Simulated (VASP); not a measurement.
# XPS shifts in AlPt9

Wanted: the chemical shifts that photoemission would resolve in AlPt9.

Method: PBE; plane waves and PAW (Al, Pt), in the first sound run; inputs show where later runs differ, in VASP 6.6.1.

## (1) The structure

The cell holds 20 atoms: 2 Al and 18 Pt. Its edges and angles: a = 5.614 Å, b = 5.614 Å, c = 21.940 Å, α = 90.0°, β = 90.0°, γ = 90.0°. It derives from Pt. Al replaces host atoms (quarter in the top layer, both faces). Regions: layer 1, 4 atoms (3 Pt and 1 Al); layer 2, 4 atoms (4 Pt); layer 3, 4 atoms (4 Pt); other layers, 8 atoms (7 Pt and 1 Al). Vacuum lies along c.

## (2) Relaxation

The free atoms are relaxed first inside the given cell, which is kept (ISIF = 0), since core levels depend on the positions.

The input, INCAR:

```
SYSTEM = AlPt9
PREC = Normal
ENCUT = 330
EDIFF = 1E-05
NELM = 100
ISMEAR = 0
SIGMA = 0.1
LREAL = Auto
ALGO = Fast
GGA = PE
NBANDS = 115
LASPH = .TRUE.
LWAVE = .FALSE.
LCHARG = .FALSE.
NCORE = 8
IBRION = 2
NSW = 50
ISIF = 0
EDIFFG = -0.05
```

The input, POSCAR:

```
AlPt9
1.0
    5.6144278426      0.0000000000      0.0000000000
    0.0000000000      5.6144278426      0.0000000000
    0.0000000000      0.0000000000     21.9400000000
Al Pt
2 18
Selective dynamics
Direct
    0.0000000000      0.0000000000      0.6809480400  T T T
    0.0000000000      0.0000000000      0.3190519600  T T T
    0.5000000000      0.0000000000      0.6809480400  T T T
    0.0000000000      0.5000000000      0.6809480400  T T T
    0.5000000000      0.5000000000      0.6809480400  T T T
    0.2500000000      0.2500000000      0.5904740200  T T T
    0.7500000000      0.2500000000      0.5904740200  T T T
    0.2500000000      0.7500000000      0.5904740200  T T T
    0.7500000000      0.7500000000      0.5904740200  T T T
    0.0000000000      0.0000000000      0.5000000000  F F F
    0.5000000000      0.0000000000      0.5000000000  F F F
    0.0000000000      0.5000000000      0.5000000000  F F F
    0.5000000000      0.5000000000      0.5000000000  F F F
    0.2500000000      0.2500000000      0.4095259800  T T T
    0.7500000000      0.2500000000      0.4095259800  T T T
    0.2500000000      0.7500000000      0.4095259800  T T T
    0.7500000000      0.7500000000      0.4095259800  T T T
    0.5000000000      0.0000000000      0.3190519600  T T T
    0.0000000000      0.5000000000      0.3190519600  T T T
    0.5000000000      0.5000000000      0.3190519600  T T T
```

The input, KPOINTS:

```
Automatic mesh
0
Gamma
3 3 1
0 0 0
```

The projector-augmented-wave data sets are Al and Pt (PBE family, release 64).

Run with:

```sh
mpirun -np 8 vasp_std
```

Log:

```text
[banner, memory and clock lines left out]
running    8 mpi-ranks, on    1 nodes
 distrk:  each k-point on    8 cores,    1 groups
 distr:  one band on    8 cores,    1 groups

 POSCAR found type information on POSCAR AlPt
 POSCAR found :  2 types and      20 ions
|                                                                             |
|           W    W    AA    RRRRR   N    N  II  N    N   GGGG   !!!           |
|           W    W   A  A   R    R  NN   N  II  NN   N  G    G  !!!           |
|           W    W  A    A  R    R  N N  N  II  N N  N  G       !!!           |
|           W WW W  AAAAAA  RRRRR   N  N N  II  N  N N  G  GGG   !            |
|           WW  WW  A    A  R   R   N   NN  II  N   NN  G    G                |
|           W    W  A    A  R    R  N    N  II  N    N   GGGG   !!!           |
|                                                                             |
|     For optimal performance we recommend to set                             |
|       NCORE = 2 up to number-of-cores-per-socket                            |
|     NCORE specifies how many cores store one orbital (NPAR=cpu/NCORE).      |
|     This setting can greatly improve the performance of VASP for DFT.       |
|     The default, NCORE=1 might be grossly inefficient on modern             |
|     multi-core architectures or massively parallel machines. Do your        |
|     Unfortunately you need to use the default for GW and RPA                |
|     calculations (for HF NCORE is supported but not extensively tested      |
|     yet).                                                                   |
|                                                                             |

 LDA part: xc-table for (Slater+PW92), standard interpolation
 POSCAR, INCAR and KPOINTS ok, starting setup
 FFT: planning ... GRIDC
 FFT: planning ... GRID_SOFT
 FFT: planning ... GRID
 WAVECAR not read
 entering main loop
       N       E                     dE             d eps       ncg     rms          rms(c)
DAV:   1     0.979954016816E+03    0.97995E+03   -0.65363E+04   690   0.978E+02
DAV:   2    -0.501099349452E+02   -0.10301E+04   -0.94761E+03   828   0.240E+02
DAV:   3    -0.119918330262E+03   -0.69808E+02   -0.63629E+02   836   0.572E+01
DAV:   4    -0.122435343492E+03   -0.25170E+01   -0.24676E+01   940   0.107E+01
DAV:   5    -0.122491667328E+03   -0.56324E-01   -0.56026E-01   857   0.162E+00    0.419E+01
RMM:   6    -0.122893469685E+03   -0.40180E+00   -0.26621E+01   696   0.145E+01    0.386E+01
RMM:   7    -0.122000475275E+03    0.89299E+00   -0.17719E+01   696   0.983E+00    0.246E+01
RMM:   8    -0.118904870334E+03    0.30956E+01   -0.16100E+01   698   0.956E+00    0.196E+01
RMM:   9    -0.115462401009E+03    0.34425E+01   -0.34267E+00   695   0.460E+00    0.642E+00
RMM:  10    -0.115179729987E+03    0.28267E+00   -0.31710E+00   706   0.381E+00    0.702E+00
RMM:  11    -0.114886817257E+03    0.29291E+00   -0.62826E-01   695   0.205E+00    0.328E+00
RMM:  12    -0.114891841311E+03   -0.50241E-02   -0.16871E-01   694   0.102E+00    0.221E+00
RMM:  13    -0.114872902706E+03    0.18939E-01   -0.97077E-02   696   0.775E-01    0.160E+00
RMM:  14    -0.114840783478E+03    0.32119E-01   -0.34359E-02   697   0.430E-01    0.962E-01
RMM:  15    -0.114831109104E+03    0.96744E-02   -0.93966E-03   702   0.217E-01    0.345E-01
RMM:  16    -0.114829932451E+03    0.11767E-02   -0.42620E-03   715   0.126E-01    0.173E-01
RMM:  17    -0.114829918814E+03    0.13637E-04   -0.10359E-03   703   0.772E-02    0.124E-01
RMM:  18    -0.114829690287E+03    0.22853E-03   -0.56745E-04   743   0.439E-02    0.315E-02
RMM:  19    -0.114829727474E+03   -0.37187E-04   -0.19005E-04   723   0.238E-02    0.216E-02
RMM:  20    -0.114829832325E+03   -0.10485E-03   -0.44906E-05   515   0.144E-02    0.147E-02
RMM:  21    -0.114829976947E+03   -0.14462E-03   -0.33528E-05   471   0.951E-03    0.772E-03
RMM:  22    -0.114830161424E+03   -0.18448E-03   -0.21079E-05   440   0.729E-03    0.103E-02
RMM:  23    -0.114830245089E+03   -0.83665E-04   -0.79022E-06   412   0.564E-03    0.465E-03
RMM:  24    -0.114830341247E+03   -0.96158E-04   -0.36170E-06   384   0.443E-03    0.244E-03
RMM:  25    -0.114830393286E+03   -0.52038E-04   -0.20461E-06   232   0.272E-03    0.130E-03
RMM:  26    -0.114830402348E+03   -0.90628E-05   -0.64990E-07   156   0.209E-03
   1 F= -.11483040E+03 E0= -.11472356E+03  d E =-.114830E+03
 curvature:   0.00 expect dE= 0.000E+00 dE for cont linesearch  0.000E+00
 trial: gam= 0.00000 g(F)=  0.213E+00 g(S)=  0.000E+00 ort = 0.000E+00 (trialstep = 0.100E+01)
 search vector abs. value=  0.213E+00
 bond charge predicted
       N       E                     dE             d eps       ncg     rms          rms(c)
DAV:   1    -0.114933137442E+03   -0.10274E+00   -0.46407E+01   690   0.160E+01    0.141E+00
RMM:   2    -0.115000174301E+03   -0.67037E-01   -0.53737E-01   695   0.246E+00    0.186E+00
RMM:   3    -0.114982862054E+03    0.17312E-01   -0.11549E-01   713   0.103E+00    0.681E-01
RMM:   4    -0.114987071647E+03   -0.42096E-02   -0.33395E-02   704   0.517E-01    0.873E-01
RMM:   5    -0.114981159442E+03    0.59122E-02   -0.12940E-02   698   0.322E-01    0.421E-01
RMM:   6    -0.114980776501E+03    0.38294E-03   -0.58854E-03   699   0.206E-01    0.230E-01
RMM:   7    -0.114980221299E+03    0.55520E-03   -0.15574E-03   706   0.109E-01    0.747E-02
RMM:   8    -0.114980168910E+03    0.52390E-04   -0.53940E-04   723   0.521E-02    0.828E-02
RMM:   9    -0.114980096837E+03    0.72072E-04   -0.27789E-04   697   0.401E-02    0.186E-02
RMM:  10    -0.114980106723E+03   -0.98851E-05   -0.97851E-05   709   0.235E-02
   2 F= -.11498011E+03 E0= -.11487583E+03  d E =-.149704E+00
[... from here on, the cycles between the ionic steps are left out ...]
   3 F= -.11500701E+03 E0= -.11490149E+03  d E =-.176607E+00
   4 F= -.11500956E+03 E0= -.11490463E+03  d E =-.179160E+00
   5 F= -.11503272E+03 E0= -.11492603E+03  d E =-.231625E-01
   6 F= -.11506768E+03 E0= -.11495615E+03  d E =-.581219E-01
   7 F= -.11507970E+03 E0= -.11496838E+03  d E =-.120169E-01
   8 F= -.11508007E+03 E0= -.11496871E+03  d E =-.123875E-01
   9 F= -.11508006E+03 E0= -.11496870E+03  d E =-.123772E-01
 curvature:  -0.88 expect dE=-0.127E-02 dE for cont linesearch -0.149E-04
 ZBRENT: accuracy reached
 trial: gam= 0.25355 g(F)=  0.144E-02 g(S)=  0.000E+00 ort =-0.616E-03 (trialstep = 0.176E+01)
 search vector abs. value=  0.258E-02
 bond charge predicted
       N       E                     dE             d eps       ncg     rms          rms(c)
DAV:   1    -0.115080652241E+03   -0.59743E-03   -0.98828E-01   690   0.235E+00    0.195E-01
RMM:   2    -0.115081632883E+03   -0.98064E-03   -0.95218E-03   691   0.349E-01    0.129E-01
RMM:   3    -0.115081944396E+03   -0.31151E-03   -0.22191E-03   704   0.148E-01    0.187E-01
RMM:   4    -0.115081684067E+03    0.26033E-03   -0.60443E-04   701   0.745E-02    0.684E-02
RMM:   5    -0.115081639445E+03    0.44622E-04   -0.24932E-04   698   0.436E-02    0.544E-02
RMM:   6    -0.115081618621E+03    0.20824E-04   -0.70826E-05   679   0.251E-02    0.159E-02
RMM:   7    -0.115081618324E+03    0.29680E-06   -0.22973E-05   420   0.133E-02
  10 F= -.11508162E+03 E0= -.11496990E+03  d E =-.155718E-02
 trial-energy change:   -0.001557  1 .order   -0.001562   -0.002272   -0.000852
 step:   2.8235(harm=  2.8235)  dis= 0.01639  next Energy=  -115.081879 (dE=-0.182E-02)
 reached required accuracy - stopping structural energy minimisation
```

Run time: 1.9 min. Hardware: 8 MPI ranks of AMD EPYC 7R43, shared host; peak memory 0.88 GiB.

Lines that name or quote the potential files are left out of all logs, and their timing lines are given in words.

Parts of OUTCAR (step 2):

```text
ion  position               nearest neighbor table
   1  0.000  0.000  0.681-   6 2.81   7 2.81   8 2.81   9 2.81   3 2.81   4 2.81   4 2.81   3 2.81

  LATTYP: Found a simple tetragonal cell.
 ALAT       =     5.6144278426
 C/A-ratio  =     3.9077891132

 Subroutine GETGRP returns: Found 16 space group operations
 (whereof 16 operations were pure point group operations)

The static configuration has the point symmetry D_4h.

 Found      3 irreducible k-points:

   k-points           NKPTS =      3   k-points in BZ     NKDIM =      3   number of bands    NBANDS=    115

   dimension x,y,z NGX =    28 NGY =   28 NGZ =   98
   dimension x,y,z NGXF=    56 NGYF=   56 NGZF=  196

   ENCUT  =  330.0 eV  24.25 Ry    4.92 a.u.   8.32  8.32 32.50*2*pi/ulx,y,z

   NELECT =     186.0000    total number of electrons

 k-points in reciprocal lattice and weights: Automatic mesh
   0.00000000  0.00000000  0.00000000       0.111
   0.33333333  0.00000000  0.00000000       0.444
   0.33333333  0.33333333  0.00000000       0.444

 average (electrostatic) potential at core
       1 -78.8393       2 -78.8393       3 -71.6011       4 -71.6011       5 -71.5734
       6 -72.3304       7 -72.3304       8 -72.3304       9 -72.3304      10 -72.4884
      11 -72.3432      12 -72.3432      13 -71.8270      14 -72.3304      15 -72.3304
      16 -72.3304      17 -72.3304      18 -71.6011      19 -71.6011      20 -71.5734

 E-fermi :   1.6706

 k-point     1 :       0.0000    0.0000    0.0000
  band No.  band energies     occupation
    ...
     85       1.5246      1.96103
     86       1.5733      1.83128
     87       1.5740      1.82820
     88       1.5740      1.82820
     89       1.6390      1.34480
     90       1.7540      0.23841
     91       1.7872      0.09913
     92       1.9519      0.00007
     93       1.9519      0.00007
     94       2.0012      0.00000
    ...

 k-point     2 :       0.3333    0.0000    0.0000
  band No.  band energies     occupation
    ...
     89       1.6365      1.37004
     90       1.6434      1.29943
     91       1.6480      1.25097
     92       1.6734      0.96853
     93       1.6968      0.71121
     94       1.7320      0.38542
     95       1.8120      0.04544
     96       1.8168      0.03860
     97       1.9106      0.00069
     98       2.9409      0.00000
    ...

 k-point     3 :       0.3333    0.3333    0.0000
  band No.  band energies     occupation
    ...
     93       1.4493      1.99825
     94       1.4996      1.98442
     95       1.5487      1.91529
     96       1.6499      1.23034
     97       1.6601      1.11793
     98       1.9517      0.00007
     99       2.3414      0.00000
    100       2.4218      0.00000
    101       2.6772      0.00000
    102       2.7753      0.00000
    ...

  energy-cutoff  :      330.00
  volume of cell :      691.59
      direct lattice vectors                 reciprocal lattice vectors
     5.614427843  0.000000000  0.000000000     0.178112539  0.000000000  0.000000000
     0.000000000  5.614427843  0.000000000     0.000000000  0.178112539  0.000000000
     0.000000000  0.000000000 21.940000000     0.000000000  0.000000000  0.045578851

 POSITION                                       TOTAL-FORCE (eV/Angst)
 -----------------------------------------------------------------------------------
      0.00000      0.00000     14.74310        -0.000000     -0.000000     -0.015359
      0.00000      0.00000      7.19690        -0.000000     -0.000000      0.015359
      2.80721      0.00000     14.89444        -0.000000     -0.000000     -0.043341
      0.00000      2.80721     14.89444        -0.000000     -0.000000     -0.043341
      2.80721      2.80721     14.92236        -0.000000     -0.000000     -0.016748
      1.39446      1.39446     12.97020         0.009703      0.009703      0.003836
      4.21997      1.39446     12.97020        -0.009703      0.009703      0.003836
      1.39446      4.21997     12.97020         0.009703     -0.009703      0.003836
      4.21997      4.21997     12.97020        -0.009703     -0.009703      0.003836
      0.00000      0.00000     10.97000        -0.000000     -0.000000     -0.000000
      2.80721      0.00000     10.97000        -0.000000     -0.000000     -0.000000
      0.00000      2.80721     10.97000        -0.000000     -0.000000     -0.000000
      2.80721      2.80721     10.97000        -0.000000     -0.000000     -0.000000
      1.39446      1.39446      8.96980         0.009703      0.009703     -0.003836
      4.21997      1.39446      8.96980        -0.009703      0.009703     -0.003836
      1.39446      4.21997      8.96980         0.009703     -0.009703     -0.003836
      4.21997      4.21997      8.96980        -0.009703     -0.009703     -0.003836
      2.80721      0.00000      7.04556        -0.000000     -0.000000      0.043341
      0.00000      2.80721      7.04556        -0.000000     -0.000000      0.043341
      2.80721      2.80721      7.01764        -0.000000     -0.000000      0.016748
 -----------------------------------------------------------------------------------
    total drift:                                0.000000     -0.000000     -0.000000

  FREE ENERGIE OF THE ION-ELECTRON SYSTEM (eV)
  ---------------------------------------------------
  free  energy   TOTEN  =      -115.0816183245 eV

  energy  without entropy=     -114.8581755222  energy(sigma->0) =     -114.96989692

 reached required accuracy - stopping structural energy minimisation
```

CONTCAR:

```
AlPt9
   1.00000000000000
     5.6144278425999996    0.0000000000000000    0.0000000000000000
     0.0000000000000000    5.6144278425999996    0.0000000000000000
     0.0000000000000000    0.0000000000000000   21.9400000000000013
  Al              Pt
     2    18
Selective dynamics
Direct
     0.0000000000000000    0.0000000000000000    0.6719733412671529   T   T   T
     0.0000000000000000    0.0000000000000000    0.3280266587328469   T   T   T
     0.5000000000000000    0.0000000000000000    0.6788713786636175   T   T   T
     0.0000000000000000    0.5000000000000000    0.6788713786636175   T   T   T
     0.5000000000000000    0.5000000000000000    0.6801440405546230   T   T   T
     0.2483699260635578    0.2483699260635578    0.5911670286572578   T   T   T
     0.7516300739364423    0.2483699260635578    0.5911670286572578   T   T   T
     0.2483699260635578    0.7516300739364423    0.5911670286572578   T   T   T
     0.7516300739364423    0.7516300739364423    0.5911670286572578   T   T   T
     0.0000000000000000    0.0000000000000000    0.5000000000000000   F   F   F
     0.5000000000000000    0.0000000000000000    0.5000000000000000   F   F   F
     0.0000000000000000    0.5000000000000000    0.5000000000000000   F   F   F
     0.5000000000000000    0.5000000000000000    0.5000000000000000   F   F   F
     0.2483699260635578    0.2483699260635578    0.4088329713427423   T   T   T
     0.7516300739364423    0.2483699260635578    0.4088329713427423   T   T   T
     0.2483699260635578    0.7516300739364423    0.4088329713427423   T   T   T
     0.7516300739364423    0.7516300739364423    0.4088329713427423   T   T   T
     0.5000000000000000    0.0000000000000000    0.3211286213363825   T   T   T
     0.0000000000000000    0.5000000000000000    0.3211286213363825   T   T   T
     0.5000000000000000    0.5000000000000000    0.3198559594453771   T   T   T
```

The run keeps the 16 symmetry operations of its start, so it cannot find a distortion of lower symmetry.

The steps of the relaxation:

```
step  energy less that of the first step (eV)  largest force (eV/Å)
   1                                   0.0000                0.6957
   2                                  -0.1497                0.5523
   3                                  -0.1766                0.3613
   4                                  -0.1792                0.4101
   5                                  -0.2023                0.3439
   6                                  -0.2373                0.1676
   7                                  -0.2493                0.0957
   8                                  -0.2497                0.0627
   9                                  -0.2497                0.0735
  10                                  -0.2512                0.0433
```

The atoms that moved most (Å):

```
atom     dx     dy      dz  length
 Al1  0.000  0.000  -0.197   0.197
 Al2  0.000  0.000   0.197   0.197
 Pt3  0.000  0.000  -0.046   0.046
 Pt4  0.000  0.000  -0.046   0.046
Pt19  0.000  0.000   0.046   0.046
Pt18  0.000  0.000   0.046   0.046
 Pt9  0.009  0.009   0.015   0.020
Pt17  0.009  0.009  -0.015   0.020
```

Final coordinates:

```xyz
20
Lattice="5.6144 0.0000 0.0000 0.0000 5.6144 0.0000 0.0000 0.0000 21.9400" Properties=species:S:1:pos:R:3
Al    0.0000    0.0000   14.7431
Al    0.0000    0.0000    7.1969
Pt    2.8072    0.0000   14.8944
Pt    0.0000    2.8072   14.8944
Pt    2.8072    2.8072   14.9224
Pt    1.3945    1.3945   12.9702
Pt    4.2200    1.3945   12.9702
Pt    1.3945    4.2200   12.9702
Pt    4.2200    4.2200   12.9702
Pt    0.0000    0.0000   10.9700
Pt    2.8072    0.0000   10.9700
Pt    0.0000    2.8072   10.9700
Pt    2.8072    2.8072   10.9700
Pt    1.3945    1.3945    8.9698
Pt    4.2200    1.3945    8.9698
Pt    1.3945    4.2200    8.9698
Pt    4.2200    4.2200    8.9698
Pt    2.8072    0.0000    7.0456
Pt    0.0000    2.8072    7.0456
Pt    2.8072    2.8072    7.0176
```

This step gave:

| Item | Value |
| --- | --- |
| free energy (TOTEN) | -115.0816 eV |
| energy at zero smearing | -114.9699 eV |
| Fermi energy | 1.671 eV |

The forces on the free atoms are under 0.05 eV/Å.

(Part 1 of 3 ends here.)

[Lines on the potential files, build, host, timing and source positions are cut from VASP's logs without a mark.]

[Logs are printed without paths, hosts, clocks, repeated set-up lines and the standing remarks that a program may print on its own settings, such as how far it seeks lower states.]

[Hosts, paths, dates, database ids (printed as entryN), source tags and the programs' standing remarks are cut or masked in the printed files.]
